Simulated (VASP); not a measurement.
VASP 6.6.1 run: LaSb

INCAR

```
PREC = Accurate
SIGMA = 0.02
ENCUT = 400
NSW = 0
LREAL = .FALSE.
NELM = 50
NBANDS = 15
EDIFF = 1E-7
LASPH = .TRUE.
ISMEAR = -1
GGA = PE
ALGO = Conjugate
IBRION = -1
ISIF = 2
LCHARG = .FALSE.
LWAVE = .FALSE.
```

KPOINTS

```
KPOINTS created by Atomic Simulation Environment
0
Gamma
6 6 6
0 0 0
```

POSCAR

```
La Sb
 1.0000000000000000
     0.0000000000000000    3.7398988514000000    3.4180170750999999
     3.7398988514000000    0.0000000000000000    3.4180170750999999
     3.7398988514000000    3.7398988514000000    0.0000000000000000
 La  Sb
   1   1
Cartesian
  0.0000000000000000  0.0000000000000000  0.0000000000000000
  1.8699494256999998  1.8699494256999998  1.7090085375499997
```

The recommended PBE PAW datasets give the neutral cell 16 valence electrons.

Command

```
mpirun -np 1 vasp_std
```

OSZICAR

```
N       E                     dE             d eps       ncg     rms           ort
DAV:   1     0.132954124893E+03    0.13295E+03   -0.56835E+03   450   0.114E+03
DAV:   2     0.516857069796E+01   -0.12779E+03   -0.12032E+03   450   0.172E+02
DAV:   3    -0.964188806347E+01   -0.14810E+02   -0.14451E+02   450   0.934E+01
DAV:   4    -0.108399320486E+02   -0.11980E+01   -0.11950E+01   450   0.226E+01
DAV:   5    -0.108638609503E+02   -0.23929E-01   -0.23908E-01   450   0.319E+00
SDA:   6    -0.100414401565E+02    0.82242E+00   -0.23908E-01   450   0.161E+01   0.000E+00
CGA:   7    -0.103741148055E+02   -0.33267E+00   -0.33283E+00   450   0.428E+00  -0.121E-01
CGA:   8    -0.104385214216E+02   -0.64407E-01   -0.64602E-01   450   0.176E+00   0.168E-02
CGA:   9    -0.104562389493E+02   -0.17718E-01   -0.17773E-01   450   0.956E-01   0.150E-03
CGA:  10    -0.104671405952E+02   -0.10902E-01   -0.10906E-01   450   0.714E-01   0.112E-03
...
CGA:  25    -0.104904985487E+02   -0.56558E-05   -0.56718E-05   450   0.919E-05  -0.162E-06
CGA:  26    -0.104905018967E+02   -0.33480E-05   -0.33450E-05   450   0.661E-05   0.251E-07
CGA:  27    -0.104905041206E+02   -0.22239E-05   -0.22189E-05   450   0.386E-05   0.660E-07
CGA:  28    -0.104905057000E+02   -0.15794E-05   -0.15920E-05   450   0.280E-05  -0.885E-07
CGA:  29    -0.104905066954E+02   -0.99538E-06   -0.10054E-05   450   0.191E-05  -0.114E-06
CGA:  30    -0.104905072843E+02   -0.58891E-06   -0.58687E-06   450   0.908E-06   0.658E-07
CGA:  31    -0.104905075728E+02   -0.28851E-06   -0.28579E-06   450   0.520E-06   0.218E-06
SDA:  32    -0.104905077293E+02   -0.15647E-06   -0.16451E-06   450   0.256E-06   0.213E-06
SDA:  33    -0.104905078098E+02   -0.80514E-07   -0.79148E-07   450   0.132E-06   0.674E-07
   1 F= -.10490508E+02 E0= -.10490508E+02  d E =-.123754E-11
```

From OUTCAR

```
k-points           NKPTS =     30   k-points in BZ     NKDIM =     30   number of bands    NBANDS=     15

   NELECT =      16.0000    total number of electrons

   dimension x,y,z NGX =    36 NGY =   36 NGZ =   36
   dimension x,y,z NGXF=    72 NGYF=   72 NGZF=   72

  energy-cutoff  :      400.00
  volume of cell :       95.61
      direct lattice vectors                 reciprocal lattice vectors
     0.000000000  3.739898851  3.418017075    -0.133693455  0.133693455  0.146283646
     3.739898851  0.000000000  3.418017075     0.133693455 -0.133693455  0.146283646
     3.739898851  3.739898851  0.000000000     0.133693455  0.133693455 -0.146283646

 k-points in reciprocal lattice and weights: KPOINTS created by Atomic Simulation Env
   0.00000000  0.00000000  0.00000000       0.005
   0.16666667  0.00000000  0.00000000       0.037
   0.33333333  0.00000000  0.00000000       0.037
   0.50000000  0.00000000  0.00000000       0.019
   0.16666667  0.16666667  0.00000000       0.009
   0.33333333  0.16666667  0.00000000       0.037
   0.50000000  0.16666667  0.00000000       0.037
  -0.33333333  0.16666667  0.00000000       0.037
   ...

 E-fermi :   3.9386

 k-point     1 :       0.0000    0.0000    0.0000
  band No.  band energies     occupation
      1     -29.1677      2.00000
      2     -12.8458      2.00000
      3     -12.8296      2.00000
      4     -12.8296      2.00000
      5      -4.4139      2.00000
      6       2.4478      2.00000
      7       2.4478      2.00000
      8       2.5421      2.00000
      9       5.0038      0.00000
     10       5.5616      0.00000
     11       5.5620      0.00000
     12       5.5935      0.00000
     13       5.6505      0.00000
     14       5.6510      0.00000
     15       5.6625      0.00000

 k-point     2 :       0.1667    0.0000    0.0000
  band No.  band energies     occupation
      1     -29.1665      2.00000
      2     -12.8692      2.00000
      3     -12.8401      2.00000
      4     -12.8347      2.00000
      5      -4.3014      2.00000
      6       2.2549      2.00000
      7       2.5160      2.00000
      8       2.6202      2.00000
      9       5.2523      0.00000
     10       5.4570      0.00000
     11       5.5489      0.00000
     12       5.5832      0.00000
     13       5.6240      0.00000
     14       5.6371      0.00000
     15       5.6553      0.00000

 k-point     3 :       0.3333    0.0000    0.0000
  band No.  band energies     occupation
      1     -29.1641      2.00000
      2     -12.9287      2.00000
      3     -12.8471      2.00000
      4     -12.8449      2.00000
      5      -4.0800      2.00000
      6       2.1045      2.00000
      7       2.6236      2.00000
      8       2.8085      2.00000
      9       5.3971      0.00000
     10       5.4406      0.00000
     11       5.5170      0.00000
     12       5.5386      0.00000
     13       5.6288      0.00000
     14       5.6351      0.00000
     15       5.6561      0.00000

 ...

  Total        0.0935894      0.0935894     -0.0009168      0.0000000     -0.0000000      0.0000000
  in kB        1.5682422      1.5682422     -0.0153624      0.0000000     -0.0000000      0.0000000
  external PRESSURE =       1.0403740 kB  Pullay stress =       0.0000000 kB

 POSITION                                       TOTAL-FORCE (eV/Angst)
 -----------------------------------------------------------------------------------
      0.00000      0.00000      0.00000         0.000000      0.000000      0.000000
      1.86995      1.86995      1.70901         0.000000      0.000000     -0.000000
 -----------------------------------------------------------------------------------
    total drift:                               -0.000000     -0.000000      0.000000

  FREE ENERGIE OF THE ION-ELECTRON SYSTEM (eV)
  ---------------------------------------------------
  free  energy   TOTEN  =       -10.4905078098 eV

  energy  without entropy=      -10.4905078098  energy(sigma->0) =      -10.49050781
```

It converged. Results: gap between bands v and c on the k mesh 1.20 eV; least direct gap on the k mesh 1.20 eV; pressure 0.1 GPa. Band v is the last that the valence electrons fill when counted band by band, and c is the next.

On sound settings PBE gives a gap of 1.20 eV on its mesh and a pressure of 0.1 GPa for the intended cell.

The run took about 36 s on one core of a shared host (Intel Xeon 6975P-C) and held 0.25 GiB at most.
